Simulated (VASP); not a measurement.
Li2O (antifluorite): the cohesive energy from VASP (plane waves, PAW) at several levels of theory. Atoms are spin-polarised in a large box without symmetry, with the spin fixed by Hund's rule, and may not be in the lowest state of each functional; no zero-point energy is added.

```json
[
 {"level": "LDA", "cohesive energy (eV/atom)": "4.61", "error against measurement": "+13.6 %"},
 {"level": "PBE", "cohesive energy (eV/atom)": "3.95", "error against measurement": "-2.8 %"},
 {"level": "PBEsol", "cohesive energy (eV/atom)": "4.11", "error against measurement": "+1.2 %"},
 {"level": "RPBE", "cohesive energy (eV/atom)": "3.71", "error against measurement": "-8.7 %"},
 {"level": "PBE-D3(BJ)", "cohesive energy (eV/atom)": "4.22", "error against measurement": "+3.9 %"}
]
```

Measured: 4.06 eV/atom at 0 K (as given by CRC Handbook of Chemistry and Physics, Standard Thermodynamic Properties of Chemical Substances; atomisation enthalpy at 298 K (4.027) less the gas atoms' H298-H0 (0.066), plus the solid's thermal (0.025) and zero-point (0.078) energy from a Debye model with theta = 804 K fitted to S(298) = 37.6 J/(mol K); atoms in their measured spin-orbit ground levels; the uncertainty is an estimate of this correction alone).

The cell of the LDA run:

```cif
data_Li8O4
_chemical_formula_sum 'Li8 O4'
_space_group_name_H-M_alt 'Fm-3m'
_space_group_IT_number 225
_space_group_name_Hall '-F 4 2 3'
_cell_length_a 4.49995
_cell_length_b 4.49995
_cell_length_c 4.49995
_cell_angle_alpha 90.000
_cell_angle_beta 90.000
_cell_angle_gamma 90.000
loop_
_atom_site_label
_atom_site_type_symbol
_atom_site_symmetry_multiplicity
_atom_site_Wyckoff_symbol
_atom_site_fract_x
_atom_site_fract_y
_atom_site_fract_z
_atom_site_occupancy
Li1 Li 8 c 0.25000 0.25000 0.25000 1
O1 O 4 a 0.00000 0.00000 0.00000 1
```
(The calculation used a cell of 3 atoms; values per cell refer to that cell.)

Only levels that ran to the end are used. Left out are those held back, those with too coarse a band path, GW runs whose mesh misses a band edge, hybrids' fits of cells that aren't cubic and levels without matching references; a question may draw on a part of the rest.
